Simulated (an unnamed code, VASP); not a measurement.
## TaTe in VASP and in the unnamed code

```
Ta Te
1.0
     0.00000    2.75063    2.75063
     2.75063    0.00000    2.75063
     2.75063    2.75063    0.00000
Ta Te
1 1
Cartesian
  0.0000 0.0000 0.0000
  2.7506 2.7506 2.7506
```

The cell comes from a database or a generator and needn't be the stable form of this composition.

Alike in both runs: task relaxation of cell and atoms; functional PBE; k mesh 6 × 6 × 6; occupations gaussian, width 0.1 eV; no spin polarisation.

|  | VASP | unnamed code |
| --- | --- | --- |
| version | VASP 6.6.1 | unnamed code |
| potentials or method | VASP PAW PBE potentials, release 64 (Ta_pv, Te) | scalar-relativistic, plane waves, PAW |
| plane-wave cutoff (eV) | 600 | 420 |
| valence electrons in the cell | 17 | 29 |

|  | VASP | unnamed code | unnamed code less VASP |
| --- | --- | --- | --- |
| gap on the k mesh at the Fermi level, each at its own relaxed structure (eV) | none | none | - |
| relaxed volume (Å³/atom) | 23.03 | 23.00 | -0.032 |
| relaxed cell length with the largest relative difference (Å) | 4.023 | 4.022 | -0.0019 |
| energy change over the relaxation (meV/atom) | -87 | -86 | +0.9 |

A gap of «none» marks a metal or a gap that the smearing closes. The two sets of potentials don't hold the same shells in valence.

Caveats: the bands computed are all filled at some k points, so no gap is given. The runs have no spin-orbit coupling, so splittings on Ta, Te are missing.
